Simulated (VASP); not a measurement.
Input for VASP

File KPOINTS:
```
Automatic mesh
0
Gamma
5 5 5
0 0 0
```

POSCAR:
```
Mg2Si
1
    0.0000000000     3.2385000000     3.2385000000
    3.2385000000     0.0000000000     3.2385000000
    3.2385000000     3.2385000000     0.0000000000
Mg Si
2 1
Direct
  0.2500000000   0.2500000000   0.2500000000
  0.7500000000   0.7500000000   0.7500000000
  0.0000000000   0.0000000000   0.0000000000
```

### INCAR
```
SYSTEM = Mg2Si
PREC = Accurate
ENCUT = 400
EDIFF = 1E-6
NELM = 100
ALGO = Normal
LREAL = .FALSE.
LASPH = .TRUE.
ISMEAR = 0
SIGMA = 0.05
GGA = PE
LWAVE = .FALSE.
LCHARG = .FALSE.
ISIF = 2
ICHARG = 11
```

POTCAR, in this order: Mg Si (PBE.64 set). Program: vasp_std.

The run wrote:

**standard output**
```
 POSCAR found type information on POSCAR MgSi
 POSCAR found :  2 types and       3 ions
 Reading from existing POTCAR
 Reading from existing POTCAR
 LDA part: xc-table for (Slater+PW92), standard interpolation
 WARNING: stress and forces are not correct
 POSCAR, INCAR and KPOINTS ok, starting setup
 WAVECAR not read
 WARNING: CHGCAR is incomplete

 -----------------------------------------------------------------------------
|                                                                             |
|     EEEEEEE  RRRRRR   RRRRRR   OOOOOOO  RRRRRR      ###     ###     ###     |
|     E        R     R  R     R  O     O  R     R     ###     ###     ###     |
|     E        R     R  R     R  O     O  R     R     ###     ###     ###     |
|     EEEEE    RRRRRR   RRRRRR   O     O  RRRRRR       #       #       #      |
|     E        R   R    R   R    O     O  R   R                               |
|     E        R    R   R    R   O     O  R    R      ###     ###     ###     |
|     EEEEEEE  R     R  R     R  OOOOOOO  R     R     ###     ###     ###     |
|                                                                             |
|     ICHARG>10                                                               |
|                                                                             |
|       ---->  I REFUSE TO CONTINUE WITH THIS SICK JOB ... BYE!!! <----       |
|                                                                             |
 -----------------------------------------------------------------------------
```

Question: Read the log: what went wrong, and how is it fixed?

Answer: The cause: ICHARG = 11 asks for a fixed density, but there is no CHGCAR. VASP stops with an error: ERROR: charge density could not be read from file CHGCAR for ICHARG>10 ----> I REFUSE TO CONTINUE WITH THIS SICK JOB ... BYE!!! <---- To mend it, run self-consistently first and keep its CHGCAR, or remove ICHARG. The plain static run on this cell (PBE GGA, plane waves, VASP's PBE PAW potentials (set 64)) converges, and its OSZICAR ends with
```
   1 F= -.88277744E+01 E0= -.88277744E+01  d E =-.190349E-10
```

The compound is Mg2Si in the antifluorite structure. The cell was not relaxed at this level.
